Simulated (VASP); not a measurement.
# Be4TeSe3 (P-43m) in VASP: further runs

Runs on Be4TeSe3. Level: PBE. Tasks: relaxation of cell and atoms.

Everything below comes from runs of VASP 6.6.1. Logs are shortened: lines on timing, memory, paths and dates and some standing lists are left out, and cuts for length are marked.

## Step 1: Starting point

Symmetry: P-43m, No. 215, cubic system. Conventional cell: a = 5.210 Å, b = 5.210 Å, c = 5.210 Å, α = 90.00°, β = 90.00°, γ = 90.00°. Around Be (site symmetry 3m) lie 1 Te at 2.17 Å and 3 Se at 2.29 Å. Te (site symmetry -43m) has 4 Be at 2.17 Å as nearest neighbours. Se (site symmetry -42m) is surrounded by 4 Be at 2.29 Å.

The cell was built by a generator and needn't be a form met in nature.

## Step 2: Relaxation of cell and atoms, PBE

File INCAR:

```
PREC = Normal
ENCUT = 520
EDIFF = 1E-4
ISMEAR = 0
SIGMA = 0.15
LREAL = False
LASPH = True
NELM = 60
ALGO = Fast
ISIF = 3
LWAVE = False
LCHARG = False
GGA = PE
IBRION = 2
NSW = 24
EDIFFG = -0.08
```

File KPOINTS:

```
regular mesh
0
Gamma
  3 3 3
```

File POSCAR:

```
Be4TeSe3
1.0
    5.2100000000      0.0000000000      0.0000000000
    0.0000000000      5.2100000000      0.0000000000
    0.0000000000      0.0000000000      5.2100000000
Be Te Se
4 1 3
Direct
    0.7600000000      0.2400000000      0.7600000000
    0.2400000000      0.7600000000      0.7600000000
    0.7600000000      0.7600000000      0.2400000000
    0.2400000000      0.2400000000      0.2400000000
    0.0000000000      0.0000000000      0.0000000000
    0.5000000000      0.0000000000      0.5000000000
    0.0000000000      0.5000000000      0.5000000000
    0.5000000000      0.5000000000      0.0000000000
```

Potentials or basis: VASP PAW PBE potentials, release 64 (Be, Te, Se).

Command:

```bash
$ cat potpaw_PBE.64/Be/POTCAR potpaw_PBE.64/Te/POTCAR potpaw_PBE.64/Se/POTCAR > POTCAR
$ mpirun -np 1 vasp_std > vasp.out
```

OUTCAR:

```text
PREC = Normal
   ENCUT = 520
   EDIFF = 1E-4
   ISMEAR = 0
   LREAL = False
   LASPH = True
   NELM = 60
   ISIF = 3
   GGA = PE
   IBRION = 2
   NSW = 24
   EDIFFG = -0.08

 ion  position               nearest neighbor table
   1  0.760  0.240  0.760-   5 2.17   6 2.29   7 2.29   8 2.29
   2  0.240  0.760  0.760-   5 2.17   6 2.29   7 2.29   8 2.29
   3  0.760  0.760  0.240-   5 2.17   6 2.29   7 2.29   8 2.29
   4  0.240  0.240  0.240-   5 2.17   6 2.29   7 2.29   8 2.29
   5  0.000  0.000  0.000-   1 2.17   2 2.17   3 2.17   4 2.17
   6  0.500  0.000  0.500-   1 2.29   2 2.29   3 2.29   4 2.29
   7  0.000  0.500  0.500-   1 2.29   2 2.29   3 2.29   4 2.29
   8  0.500  0.500  0.000-   1 2.29   2 2.29   3 2.29   4 2.29

  LATTYP: Found a simple cubic cell.
 ALAT       =     5.2100000000

  Lattice vectors:

 A1 = (   5.2100000000,   0.0000000000,   0.0000000000)
 A2 = (   0.0000000000,   5.2100000000,   0.0000000000)
 A3 = (   0.0000000000,   0.0000000000,   5.2100000000)

Analysis of symmetry for initial positions (statically):
=====================================================================
 Subroutine PRICEL returns:
 Original cell was already a primitive cell.

 Routine SETGRP: Setting up the symmetry group for a
 simple cubic supercell.

 Subroutine GETGRP returns: Found 24 space group operations
 (whereof 24 operations were pure point group operations)
 out of a pool of 48 trial point group operations.

The static configuration has the point symmetry T_d .

Analysis of symmetry for dynamics (positions and initial velocities):
=====================================================================
 Subroutine PRICEL returns:
 Original cell was already a primitive cell.

 Routine SETGRP: Setting up the symmetry group for a
 simple cubic supercell.

 Subroutine GETGRP returns: Found 24 space group operations
 (whereof 24 operations were pure point group operations)
 out of a pool of 48 trial point group operations.

The dynamic configuration has the point symmetry T_d .

 Subroutine INISYM returns: Found 24 space group operations
 (whereof 24 operations are pure point group operations),
 and found     1 'primitive' translations

----------------------------------------------------------------------------------------

                                     Primitive cell

  volume of cell :     141.4208

  direct lattice vectors                    reciprocal lattice vectors
     5.210000000  0.000000000  0.000000000     0.191938580  0.000000000  0.000000000
     0.000000000  5.210000000  0.000000000     0.000000000  0.191938580  0.000000000
     0.000000000  0.000000000  5.210000000     0.000000000  0.000000000  0.191938580

  length of vectors
     5.210000000  5.210000000  5.210000000     0.191938580  0.191938580  0.191938580

[... 84 lines left out ...]
   EMIN   =  10.00;   EMAX   =-10.00  energy-range for DOS
   EFERMI =   0.00;   METHOD = LEGACY
   ISMEAR =     0;   SIGMA  =   0.15  broadening in eV -4-tet -1-fermi 0-gaus
   EFERMI_NEDOS =   21; number of points for ismear=-14 and -15
   IALGO  =     68    algorithm
   IMIX   =      4    mixing-type and parameters
     AMIX     =   0.40;   BMIX     =  1.00
     AMIX_MAG =   1.60;   BMIX_MAG =  1.00
  volume/ion in A,a.u.               =      17.68       119.29
  Fermi-wavevector in a.u.,A,eV,Ry     =   0.997594  1.885179 13.540430  0.995194
  Thomas-Fermi vector in A             =   2.129761
   LORBIT       =      0    0 simple, 1 ext, 2 COOP (PROOUT), +10 PAW based schemes
   GGA     = PE    functional components
   LHFCALC =     F    Hartree Fock is set to
   AEXX    =    0.0000 exact exchange contribution
   IVDW    =     0    specifies the selected vdW correction
   LEPSILON=     F    determine dielectric tensor
   LRPA    =     F    only Hartree local field effects (RPA)
 conjugate gradient relaxation of ions
 non-spin polarized calculation
 RMM-DIIS sequential band-by-band and
 Gauss-broadening in eV      SIGMA  =   0.15
  energy-cutoff  :      520.00
  volume of cell :      141.42
 maximum number of plane-waves:      3824
   NGX = 19   NGY = 19   NGZ = 19

--------------------------------------- Ionic step        1  -------------------------------------------

 number of electron      32.0000003 magnetization

 Free energy of the ion-electron system (eV)
  ---------------------------------------------------
  ext. energy  EPLUGINS =         0.00000000
  ---------------------------------------------------
  free energy    TOTEN  =       -32.79396518 eV

  energy without entropy =      -32.79396518  energy(sigma->0) =      -32.79396518

------------------------ aborting loop because EDIFF is reached ----------------------------------------

  FORCE on cell =-STRESS in cart. coord.  units (eV):
  Direction    XX          YY          ZZ          XY          YZ          ZX
  --------------------------------------------------------------------------------------
  -------------------------------------------------------------------------------------
  Total        6.0662578      6.0662578      6.0662578      0.0000000      0.0000000      0.0000000
  in kB       68.7255583     68.7255583     68.7255583      0.0000000      0.0000000      0.0000000
  external PRESSURE =      68.7255583 kB  Pullay stress =       0.0000000 kB
[... 71 lines left out ...]
--------------------------------------- Ionic step        3  -------------------------------------------

 number of electron      31.9999991 magnetization

 E-fermi :   3.9583     XC(G=0):  -9.0616

 val. band max:        3.2912213149   @ k =   0.0000   0.0000   0.0000
 cond. band min:       5.7533712147   @ k =   0.0000   0.0000   0.0000
 fundamental gap:      2.4621498998
 Fermi energy:         3.9582883486

 k-point     1 :       0.0000    0.0000    0.0000
  band No.  band energies     occupation
      1      -9.9084      2.00000
      2      -8.6682      2.00000
      3      -8.6682      2.00000
      4      -7.0105      2.00000
      5      -1.4973      2.00000
      6      -1.4973      2.00000
[... 168 lines left out ...]
--------------------------------------- Ionic step        5  -------------------------------------------

 number of electron      31.9999957 magnetization

 Free energy of the ion-electron system (eV)
  ---------------------------------------------------
  ext. energy  EPLUGINS =         0.00000000
  ---------------------------------------------------
  free energy    TOTEN  =       -33.93295375 eV

  energy without entropy =      -33.93295375  energy(sigma->0) =      -33.93295375

 E-fermi :   4.4750     XC(G=0):  -9.2513

 val. band max:        3.7878983346   @ k =   0.0000   0.0000   0.0000
 cond. band min:       5.8800705988   @ k =   0.0000   0.0000   0.0000
 fundamental gap:      2.0921722641
 Fermi energy:         4.4750185872

 k-point     1 :       0.0000    0.0000    0.0000
  band No.  band energies     occupation
      1      -9.7875      2.00000
      2      -8.4371      2.00000
      3      -8.4371      2.00000
      4      -6.4974      2.00000
      5      -1.2989      2.00000
      6      -1.2989      2.00000
[... 120 lines left out ...]
  FREE ENERGIE OF THE ION-ELECTRON SYSTEM (eV)
  ---------------------------------------------------
  free  energy   TOTEN  =       -33.9329537479 eV

  energy  without entropy=      -33.9329537479  energy(sigma->0) =      -33.93295375

 reached required accuracy - stopping structural energy minimisation
```

CONTCAR:

```text
Be4TeSe3
   1.00000000000000
     5.3054259206659973    0.0000000000000000    0.0000000000000000
     0.0000000000000000    5.3054259206659973   -0.0000000000000000
     0.0000000000000000    0.0000000000000000    5.3054259206659973
  Be              Te              Se
     4     1     3
Direct
     0.7405723617531355    0.2594276382468644    0.7405723617531355
     0.2594276382468644    0.7405723617531355    0.7405723617531355
     0.7405723617531355    0.7405723617531355    0.2594276382468644
     0.2594276382468644    0.2594276382468644    0.2594276382468644
     0.0000000000000000    0.0000000000000000    0.0000000000000000
     0.5000000000000000    0.0000000000000000    0.5000000000000000
     0.0000000000000000    0.5000000000000000    0.5000000000000000
     0.5000000000000000    0.5000000000000000    0.0000000000000000

  0.00000000E+00  0.00000000E+00  0.00000000E+00
  0.00000000E+00  0.00000000E+00  0.00000000E+00
  0.00000000E+00  0.00000000E+00  0.00000000E+00
  0.00000000E+00  0.00000000E+00  0.00000000E+00
  0.00000000E+00  0.00000000E+00  0.00000000E+00
  0.00000000E+00  0.00000000E+00  0.00000000E+00
  0.00000000E+00  0.00000000E+00  0.00000000E+00
  0.00000000E+00  0.00000000E+00  0.00000000E+00
```

Wall time 30 s (1 thread of Intel Xeon Platinum 8488C (Sapphire Rapids), shared host); peak memory 0.17 GiB.

Results:

```yaml
Free_energy: -33.9330 eV
Relaxed_volume: 18.67 Å³/atom
Relaxed_cell: a = 5.305 Å, b = 5.305 Å, c = 5.305 Å, α = 90.00°, β = 90.00°, γ = 90.00°
Space_group_after_relaxing_to_0.05_Å: P-43m (No. 215)
Energy_gained_by_relaxing: 142.4 meV/atom
Ionic_steps: 5
Pressure_after_relaxing: 0.2 GPa
Largest_force_after_relaxing: 0.046 eV/Å
Band_gap_on_the_k_mesh: 2.09 eV, direct
```

Forces on the atoms (eV/Å):
```
Be  -0.027  0.027 -0.027
Be   0.027 -0.027 -0.027
Be  -0.027 -0.027  0.027
Be   0.027  0.027  0.027
Te   0.000  0.000  0.000
Se   0.000  0.000  0.000
Se   0.000  0.000  0.000
Se   0.000  0.000  0.000
```

The path:
```csv
step,energy change (eV),largest force (eV/Å),pressure (GPa),volume (Å³)
1,0.0000,3.0242,6.87,141.42
2,-1.0381,0.3462,-2.94,157.52
3,-1.0417,0.4617,-2.65,156.49
4,-1.1361,0.1222,-0.35,150.56
5,-1.1390,0.0461,0.18,149.33
```

Final structure:
```
CELL_PARAMETERS angstrom
5.30543 0.00000 0.00000
0.00000 5.30543 0.00000
0.00000 0.00000 5.30543
ATOMIC_POSITIONS crystal
Be 0.74057 0.25943 0.74057
Be 0.25943 0.74057 0.74057
Be 0.74057 0.74057 0.25943
Be 0.25943 0.25943 0.25943
Te 0.00000 0.00000 0.00000
Se 0.50000 0.00000 0.50000
Se 0.00000 0.50000 0.50000
Se 0.50000 0.50000 0.00000
```

Caveat: spin-orbit coupling is left out, which moves the levels of the heavy elements; the relaxation stopped at a loose force limit of 0.08 eV/Å, so its end isn't a converged minimum. PBE gaps usually lie below the measured ones, often by a third to a half.

## Step 3: Relaxation of cell and atoms, PBE

This run uses another cell than the first one, of 18.24 Å³/atom, 1.032 times its volume.

INCAR is that of step 2.

KPOINTS is that of step 2.

File POSCAR:

```
Be4TeSe3
1.0
    5.2650047000      0.0000000000      0.0000000000
    0.0000000000      5.2650047000      0.0000000000
    0.0000000000      0.0000000000      5.2650047000
Be Te Se
4 1 3
Direct
    0.2012584600      0.2012584600      0.2012584600
    0.7987415400      0.7987415400      0.2012584600
    0.7987415400      0.2012584600      0.7987415400
    0.2012584600      0.7987415400      0.7987415400
    0.5000000000      0.5000000000      0.5000000000
    0.5000000000      0.0000000000      0.0000000000
    0.0000000000      0.5000000000      0.0000000000
    0.0000000000      0.0000000000      0.5000000000
```

Potentials or basis: VASP PAW PBE potentials, release 64 (Be, Te, Se).

Command:

```bash
$ cat potpaw_PBE.64/Be/POTCAR potpaw_PBE.64/Te/POTCAR potpaw_PBE.64/Se/POTCAR > POTCAR
$ mpirun -np 1 vasp_std > vasp.out
```

It took 55 s on 1 thread of Intel Xeon Platinum 8488C (Sapphire Rapids), shared host; peak memory 0.17 GiB.

The run converged. Its results:

| Quantity | Value |
| --- | --- |
| Free energy | -33.9336 eV |
| Relaxed volume | 18.76 Å³/atom |
| Relaxed cell | a = 5.314 Å, b = 5.314 Å, c = 5.314 Å, α = 90.00°, β = 90.00°, γ = 90.00° |
| Space group after relaxing (to 0.05 Å) | P-43m (No. 215) |
| Energy gained by relaxing | 288.5 meV/atom |
| Ionic steps | 8 |
| Pressure after relaxing | -0.3 GPa |
| Largest force after relaxing | 0.008 eV/Å |
| Band gap on the k mesh | 2.07 eV, direct |

Forces on the atoms (eV/Å):
```
Be  -0.005 -0.005 -0.005
Be   0.005  0.005 -0.005
Be   0.005 -0.005  0.005
Be  -0.005  0.005  0.005
Te   0.000  0.000  0.000
Se   0.000  0.000  0.000
Se   0.000  0.000  0.000
Se   0.000  0.000  0.000
```

The path:
```csv
step,energy change (eV),largest force (eV/Å),pressure (GPa),volume (Å³)
1,0.0000,2.5510,2.81,145.95
2,-1.1989,1.9768,-1.20,152.82
3,-1.8390,1.2817,-3.90,159.08
4,-1.6039,0.8219,-6.93,172.10
5,-2.0075,0.4977,-5.36,163.89
6,-2.2145,0.7652,1.44,147.51
7,-2.2840,0.2762,-1.14,152.61
8,-2.3082,0.0082,-0.26,150.07
```

Final structure:
```cif
data_structure
_symmetry_space_group_name_H-M 'P 1'
_symmetry_Int_Tables_number 1
_cell_length_a 5.3141
_cell_length_b 5.3141
_cell_length_c 5.3141
_cell_angle_alpha 90.000
_cell_angle_beta 90.000
_cell_angle_gamma 90.000
_cell_volume 150.07
loop_
_atom_site_label
_atom_site_type_symbol
_atom_site_fract_x
_atom_site_fract_y
_atom_site_fract_z
_atom_site_occupancy
Be1 Be 0.24027 0.24027 0.24027 1
Be2 Be 0.75973 0.75973 0.24027 1
Be3 Be 0.75973 0.24027 0.75973 1
Be4 Be 0.24027 0.75973 0.75973 1
Te1 Te 0.50000 0.50000 0.50000 1
Se1 Se 0.50000 0.00000 0.00000 1
Se2 Se 0.00000 0.50000 0.00000 1
Se3 Se 0.00000 0.00000 0.50000 1
```

Levels at points of the mesh, in eV from the valence-band top:
```tsv
k point	band 12	band 13	band 14	band 15	band 16	band 17	band 18	band 19	band 20	band 21
(0.00, 0.00, 0.00)	-2.58	-2.58	0.00	0.00	0.00	2.07	2.44	2.44	3.69	3.69
```

Caveat: spin-orbit coupling is left out, which moves the levels of the heavy elements; the relaxation stopped at a loose force limit of 0.08 eV/Å, so its end isn't a converged minimum. Expect the measured gap to be larger: semilocal functionals such as PBE lack the derivative discontinuity.

## Step 4: Relaxation of cell and atoms, PBE

This run uses another cell than the first one, of 18.34 Å³/atom, 1.038 times its volume.

INCAR is that of step 3.

KPOINTS is that of step 3.

File POSCAR:

```
Be4TeSe3
1.0
   -3.3228662200      3.3228662200      3.3228662200
    3.3228662200     -3.3228662200      3.3228662200
    3.3228662200      3.3228662200     -3.3228662200
Be Te Se
4 1 3
Direct
    0.3528184000      0.0000000000      0.0000000000
    0.0000000000      0.3528184000      0.0000000000
    0.0000000000      0.0000000000      0.3528184000
    0.6471816000      0.6471816000      0.6471816000
    0.0000000000      0.0000000000      0.0000000000
    0.0000000000      0.5000000000      0.5000000000
    0.5000000000      0.0000000000      0.5000000000
    0.5000000000      0.5000000000      0.0000000000
```

Command:

```bash
$ cat potpaw_PBE.64/Be/POTCAR potpaw_PBE.64/Te/POTCAR potpaw_PBE.64/Se/POTCAR > POTCAR
$ mpirun -np 1 vasp_std > vasp.out
```

Wall time 48 s (1 thread of Intel Xeon Platinum 8488C (Sapphire Rapids), shared host); peak memory 0.19 GiB.

It converged, with:

| Item | Value |
| --- | --- |
| Free energy | -24.0282 eV |
| Relaxed volume | 15.85 Å³/atom |
| Relaxed cell | a = 5.481 Å, b = 5.481 Å, c = 5.481 Å, α = 109.47°, β = 109.47°, γ = 109.47° |
| Space group after relaxing (to 0.05 Å) | I-43m (No. 217) |
| Energy gained by relaxing | 392.7 meV/atom |
| Ionic steps | 8 |
| Pressure after relaxing | 0.7 GPa |
| Largest force after relaxing | 0.037 eV/Å |
| Band gap on the k mesh | none (metal or under the smearing width) |

Forces in eV/Å, atoms in the order of the input:
```
Be  -0.021  0.021  0.021
Be   0.021 -0.021  0.021
Be   0.021  0.021 -0.021
Be  -0.021 -0.021 -0.021
Te   0.000  0.000  0.000
Se   0.000  0.000  0.000
Se   0.000  0.000  0.000
Se   0.000  0.000  0.000
```

Step by step:
```tsv
step	energy change (eV)	largest force (eV/Å)	pressure (GPa)	volume (Å³)
1	0.0000	4.6651	10.42	146.76
2	-1.7114	0.0252	-7.02	173.58
3	-1.8923	0.7430	-4.19	165.88
4	-2.2599	0.7438	-2.89	156.22
5	-2.8446	0.8681	4.11	129.50
6	-3.0347	0.3909	2.57	128.68
7	-3.1001	0.1882	1.72	128.04
8	-3.1417	0.0372	0.73	126.77
```

Final structure:
```cif
data_structure
_symmetry_space_group_name_H-M 'P 1'
_symmetry_Int_Tables_number 1
_cell_length_a 5.4812
_cell_length_b 5.4812
_cell_length_c 5.4812
_cell_angle_alpha 109.471
_cell_angle_beta 109.471
_cell_angle_gamma 109.471
_cell_volume 126.77
loop_
_atom_site_label
_atom_site_type_symbol
_atom_site_fract_x
_atom_site_fract_y
_atom_site_fract_z
_atom_site_occupancy
Be1 Be 0.46902 0.00000 0.00000 1
Be2 Be 0.00000 0.46902 0.00000 1
Be3 Be 0.00000 0.00000 0.46902 1
Be4 Be 0.53098 0.53098 0.53098 1
Te1 Te 0.00000 0.00000 0.00000 1
Se1 Se 0.00000 0.50000 0.50000 1
Se2 Se 0.50000 0.00000 0.50000 1
Se3 Se 0.50000 0.50000 0.00000 1
```

Levels at points of the mesh, in eV from the Fermi level:
```tsv
k point	band 14	band 15	band 16	band 17	band 18	band 19
(0.00, 0.00, 0.00)	-1.12	-1.12	-1.12	0.94	1.82	1.82
```

Caveat: the k mesh is coarse (spacing up to 0.45 Å⁻¹), so the values aren't converged; the relaxation stopped at a loose force limit of 0.08 eV/Å, so its end isn't a converged minimum. Spin-orbit coupling is left out, which matters for the levels of Te.

## Step 5: Relaxation of cell and atoms, PBE

This run uses another cell than the first one, of 21.12 Å³/atom, 1.195 times its volume.

INCAR is that of step 4.

KPOINTS is that of step 4.

File POSCAR:

```
Be4TeSe3
1.0
    5.5287412100      0.0000000000      0.0000000000
    0.0000000000      5.5287412100      0.0000000000
    0.0000000000      0.0000000000      5.5287412100
Be Te Se
4 1 3
Direct
    0.0000000000      0.5000000000      0.5000000000
    0.5000000000      0.0000000000      0.5000000000
    0.5000000000      0.5000000000      0.0000000000
    0.0000000000      0.0000000000      0.0000000000
    0.5000000000      0.5000000000      0.5000000000
    0.5000000000      0.0000000000      0.0000000000
    0.0000000000      0.5000000000      0.0000000000
    0.0000000000      0.0000000000      0.5000000000
```

Command:

```bash
$ cat potpaw_PBE.64/Be/POTCAR potpaw_PBE.64/Te/POTCAR potpaw_PBE.64/Se/POTCAR > POTCAR
$ mpirun -np 1 vasp_std > vasp.out
```

Wall time 23 s (1 thread of Intel Xeon Platinum 8488C (Sapphire Rapids), shared host); peak memory 0.18 GiB.

The run converged. Its results:

```
Free energy                            : -29.5285 eV
Relaxed volume                         : 16.15 Å³/atom
Relaxed cell                           : a = 5.055 Å, b = 5.055 Å, c = 5.055 Å, α = 90.00°, β = 90.00°, γ = 90.00°
Space group after relaxing (to 0.05 Å) : Pm-3m (No. 221)
Energy gained by relaxing              : 246.6 meV/atom
Ionic steps                            : 3
Pressure after relaxing                : 0.0 GPa
Band gap on the k mesh                 : none (metal or under the smearing width)
```

The path:
```
step  energy change (eV)  largest force (eV/Å)  pressure (GPa)  volume (Å³)
   1              0.0000                0.0000          -12.61       169.00
   2             -1.9613                0.0000           -1.47       131.50
   3             -1.9727                0.0000           -0.03       129.18
```

Final structure:
```cif
data_structure
_symmetry_space_group_name_H-M 'P 1'
_symmetry_Int_Tables_number 1
_cell_length_a 5.0551
_cell_length_b 5.0551
_cell_length_c 5.0551
_cell_angle_alpha 90.000
_cell_angle_beta 90.000
_cell_angle_gamma 90.000
_cell_volume 129.18
loop_
_atom_site_label
_atom_site_type_symbol
_atom_site_fract_x
_atom_site_fract_y
_atom_site_fract_z
_atom_site_occupancy
Be1 Be 0.00000 0.50000 0.50000 1
Be2 Be 0.50000 0.00000 0.50000 1
Be3 Be 0.50000 0.50000 0.00000 1
Be4 Be 0.00000 0.00000 0.00000 1
Te1 Te 0.50000 0.50000 0.50000 1
Se1 Se 0.50000 0.00000 0.00000 1
Se2 Se 0.00000 0.50000 0.00000 1
Se3 Se 0.00000 0.00000 0.50000 1
```

Levels at points of the mesh, in eV from the Fermi level:
| k point | band 13 | band 14 | band 15 | band 16 | band 17 | band 18 | band 19 | band 20 |
| --- | --- | --- | --- | --- | --- | --- | --- | --- |
| (0.00, 0.00, 0.00) | -3.17 | -0.58 | -0.58 | -0.49 | -0.49 | -0.49 | -0.07 | 3.17 |

Caveat: the k mesh is coarse (spacing up to 0.38 Å⁻¹), so the values aren't converged; the volume moved by over 15 % at a fixed basis, so the end points are rough; the relaxation stopped at a loose force limit of 0.08 eV/Å, so its end isn't a converged minimum.
